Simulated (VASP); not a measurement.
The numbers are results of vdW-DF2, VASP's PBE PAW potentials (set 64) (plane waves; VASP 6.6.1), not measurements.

VASP ran on this input.

**POSCAR**
```
CuAu
3.0843330
  0.9999998630   0.0000000000   0.0000000000
  0.0000000000   0.9999998630   0.0000000000
  0.0000000000   0.0000000000   1.1495598878
Cu Au
1 1
Cart
  0.0000000000   0.0000000000   0.0000000000
  0.4999999315   0.4999999315   0.5747799439
```

File KPOINTS:
```
Automatic mesh
0
Gamma
13 13 12
0 0 0
```

### INCAR
```
# general
SYSTEM   = CuAu
PREC     = Accurate
ENCUT    = 520   # plane-wave cut-off (eV)
LREAL    = .FALSE.
LASPH    = .TRUE.

# electronic loop
EDIFF    = 1E-7
NELM     = 100
ALGO     = Normal
LMAXMIX  = 6

# smearing
ISMEAR   = -5   # tetrahedra, Bloechl

# functional
GGA      = ML
LUSE_VDW = .TRUE.
AGGAC    = 0.0
ZAB_VDW  = -1.8867

# ions
ISIF     = 2   # forces and stress, cell fixed

# output
LWAVE    = .FALSE.
LCHARG   = .TRUE.
LORBIT   = 11   # lm-projected
NEDOS    = 601
```

POTCAR, in this order: Cu Au (PBE.64 set). Program: vasp_std.

For a metal the tetrahedron method with Blöchl corrections gives inexact stress and forces. Unless said otherwise, spin-orbit coupling is left out, though it shifts the bands of the heavy elements here.

Q: Predict the energy per atom (σ→0), band gap (on the k-mesh).

A: 
| Item | Value |
|---|---|
| energy per atom (σ→0) | -0.284 eV/atom |
| band gap (on the k-mesh) | none (metal, semimetal or under 0.01 eV) |

File OSZICAR:
```
...
DAV:   9    -0.569404810532E+00    0.37269E-02   -0.19029E-02  9180   0.372E+00    0.256E-01
DAV:  10    -0.568733684795E+00    0.67113E-03   -0.55566E-03  9006   0.210E+00    0.906E-02
DAV:  11    -0.568693806761E+00    0.39878E-04   -0.39449E-04  8411   0.639E-01    0.259E-02
DAV:  12    -0.568702803690E+00   -0.89969E-05   -0.53810E-05  8689   0.203E-01    0.332E-03
DAV:  13    -0.568702218994E+00    0.58470E-06   -0.14894E-06  6818   0.147E-02    0.271E-03
DAV:  14    -0.568700702750E+00    0.15162E-05   -0.88692E-07  8414   0.203E-02    0.804E-04
DAV:  15    -0.568700773485E+00   -0.70735E-07   -0.33477E-08  3367   0.215E-03
   1 F= -.56870077E+00 E0= -.56870077E+00  d E =0.000000E+00
```

The compound is CuAu in the L1_0 structure. It was relaxed first, which changed the volume by +17 %.
